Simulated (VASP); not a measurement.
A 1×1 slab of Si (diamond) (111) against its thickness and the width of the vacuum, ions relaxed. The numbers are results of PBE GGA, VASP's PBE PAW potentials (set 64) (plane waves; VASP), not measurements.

Slab and bulk use different k-meshes, so the surface energy is good to a few per cent at best. The slab is cut between the close planes, which leaves three loose bonds an atom; the usual cut leaves one.

| slab and vacuum | surface energy (J/m²) | work function (eV) |
|---|---|---|
| 6 layers, 4 Å | [?] | [?] |
| 6 layers, 6 Å | 2.77 | 5.39 |
| 6 layers, 8 Å | 2.77 | 5.48 |
| 6 layers, 10 Å | 2.77 | 5.49 |
| 2 layers, 15 Å | 2.69 | 5.31 |
| 4 layers, 15 Å | 2.78 | 5.20 |
| 6 layers, 15 Å | 2.77 | 5.49 |
| 8 layers, 15 Å | 2.81 | 5.52 |
| 10 layers, 15 Å | 2.80 | 5.53 |
| 12 layers, 15 Å | 2.80 | 5.54 |
| 16 layers, 15 Å | 2.80 | 5.54 |
| 20 layers, 15 Å | [?] | [?] |
| 6 layers, 20 Å | 2.77 | 5.49 |
| 6 layers, 30 Å | 2.77 | 5.50 |

### Question
What belongs in the gaps?

### Answer

- 6 layers, 4 Å, surface energy (J/m²): 2.75
- 6 layers, 4 Å, work function (eV): 4.67
- 20 layers, 15 Å, surface energy (J/m²): 2.80
- 20 layers, 15 Å, work function (eV): 5.54

Runs of the series that failed, ran out of time, didn't relax or are held back are left out.

The cell is a thin slab with vacuum, built from Si (diamond).
